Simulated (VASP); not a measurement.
Level of theory: PBE GGA, VASP's PBE PAW potentials (set 64) (plane waves; VASP 6.6.1).

The input files of a VASP run:

**INCAR**
```
# general
SYSTEM  = VN
PREC    = Accurate
ENCUT   = 600   # plane-wave cut-off (eV)
LREAL   = .FALSE.   # projection in real space or not
LASPH   = .TRUE.   # aspherical one-centre terms

# electronic loop
EDIFF   = 1E-7   # SCF stop (eV)
NELM    = 100
ALGO    = Normal
LMAXMIX = 4

# smearing
ISMEAR  = 1   # Methfessel-Paxton
SIGMA   = 0.1

# functional
GGA     = PE   # PBE

# ions
ISIF    = 2

# output
LWAVE   = .FALSE.
LCHARG  = .FALSE.
```

**POSCAR**
```
VN
2.0703440
  0.0049751253   0.9950250674   0.9950250674
  1.0000001928   0.0000000000   1.0000001928
  0.9950250674   0.9950250674   0.0049751253
V N
1 1
Cartesian
  0.0000000000   0.0000000000   0.0000000000
  1.0000001928   0.9950250674   1.0000001928
```

### KPOINTS
```
Automatic mesh
0
Gamma
14 14 14
0 0 0
```

POTCAR, in this order: V_sv N (PBE.64 set). Program: vasp_std.

Output of the run:

OSZICAR:
```
       N       E                     dE             d eps       ncg     rms          rms(c)
DAV:   1     0.160647264722E+03    0.16065E+03   -0.10975E+04 11168   0.175E+03
DAV:   2    -0.161723342804E+02   -0.17682E+03   -0.17108E+03 12011   0.452E+02
DAV:   3    -0.245254446670E+02   -0.83531E+01   -0.82357E+01 12020   0.101E+02
DAV:   4    -0.246530431701E+02   -0.12760E+00   -0.12714E+00 12673   0.119E+01
DAV:   5    -0.246546099585E+02   -0.15668E-02   -0.15663E-02 12464   0.120E+00    0.300E+01
DAV:   6    -0.204550775278E+02    0.41995E+01   -0.32545E+01 14410   0.740E+01    0.987E+00
DAV:   7    -0.194513667970E+02    0.10037E+01   -0.85950E+00 13033   0.375E+01    0.979E+00
DAV:   8    -0.193179486122E+02    0.13342E+00   -0.81249E-01 11917   0.137E+01    0.125E+00
DAV:   9    -0.193009587338E+02    0.16990E-01   -0.50631E-02 11894   0.343E+00    0.356E-01
DAV:  10    -0.192998976330E+02    0.10611E-02   -0.47406E-03 12260   0.906E-01    0.341E-01
DAV:  11    -0.192995886824E+02    0.30895E-03   -0.24587E-03 11238   0.682E-01    0.165E-01
DAV:  12    -0.192995351065E+02    0.53576E-04   -0.27279E-04 11233   0.241E-01    0.169E-02
DAV:  13    -0.192995378450E+02   -0.27386E-05   -0.59100E-06 12588   0.259E-02    0.151E-02
DAV:  14    -0.192995371328E+02    0.71223E-06   -0.22824E-06 11328   0.192E-02    0.115E-03
DAV:  15    -0.192995371559E+02   -0.23084E-07   -0.41417E-08  5574   0.295E-03
   1 F= -.19299537E+02 E0= -.19299572E+02  d E =0.105270E-03
```

**OUTCAR**
```
------------------------ aborting loop because EDIFF is reached ----------------------------------------
  FORCE on cell =-STRESS in cart. coord.  units (eV):
  Direction    XX          YY          ZZ          XY          YZ          ZX
  --------------------------------------------------------------------------------------
  Total       -0.0197826     -0.0147007     -0.0197826      0.0000000      0.0000000     -0.1107593
  in kB       -1.8127849     -1.3471002     -1.8127849      0.0000000      0.0000000    -10.1494398
  external PRESSURE =      -1.6575567 kB  Pullay stress =       0.0000000 kB
  volume of cell :       17.48
      direct lattice vectors                 reciprocal lattice vectors
     0.010300221  2.060044178  2.060044178    -0.243932906  0.242713241  0.243932906
     2.070344399  0.000000000  2.070344399     0.241505713 -0.242713241  0.241505713
     2.060044178  2.060044178  0.010300221     0.243932906  0.242713241 -0.243932906
  FREE ENERGIE OF THE ION-ELECTRON SYSTEM (eV)
  ---------------------------------------------------
  free  energy   TOTEN  =       -19.2995371559 eV

  energy  without entropy=      -19.2996424258  energy(sigma->0) =      -19.29957225
```
(Selected blocks of OUTCAR.)

The compound is VN in the rock salt structure, which distorts at low temperature. This cell was strained or had an atom moved on purpose. The run is not spin-polarised, so no magnetic state was tried. VASP warned that the highest band is occupied, so more bands are needed.
